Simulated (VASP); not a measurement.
Level of theory: PBEsol GGA, VASP's PBE PAW potentials (set 64) (plane waves; VASP). For the alloy's cell: Settings: 520 eV cut-off, 5×5×9 Γ-centred mesh, tetrahedra with Blöchl corrections, potentials In_d N Ga_d.

```tsv
end member	E (eV/atom)	V (Å³/atom)	gap (eV)
GaN (zinc blende)	-6.5613	11.36	1.73
InN (zinc blende)	-5.7788	15.52	0.00
```

An ordered cell with a fraction 0.50 of the second end member relaxes to

```cif
data_Ga2In2N4
_chemical_formula_sum 'In2 N4 Ga2'
_space_group_name_H-M_alt 'P 1'
_space_group_IT_number 1
_cell_length_a 6.73556
_cell_length_b 6.70074
_cell_length_c 3.35057
_cell_angle_alpha 59.998
_cell_angle_beta 60.169
_cell_angle_gamma 60.171
loop_
_space_group_symop_operation_xyz
  'x, y, z'
loop_
_atom_site_label
_atom_site_type_symbol
_atom_site_fract_x
_atom_site_fract_y
_atom_site_fract_z
_atom_site_occupancy
In1 In 0.99825 0.00059 0.00116 1
In2 In 0.99825 0.50059 0.00116 1
N1 N 0.14929 0.11690 0.23381 1
N2 N 0.14929 0.61690 0.23381 1
N3 N 0.60524 0.13159 0.26317 1
N4 N 0.60524 0.63159 0.26317 1
Ga1 Ga 0.49722 0.00093 0.00185 1
Ga2 Ga 0.49722 0.50093 0.00185 1
```

Unless said otherwise, spin-orbit coupling is left out, though it shifts the bands of the heavy elements here.

Q: Estimate the mixing energy, the deviation from a linear volume and the gap.

A: Its energy is -6.0947 eV/atom, so the mixing energy is 75 meV/atom. The volume of 13.40 Å³/atom lies -0.3 % from the linear mean. The cell is gapped, 0.19 eV.
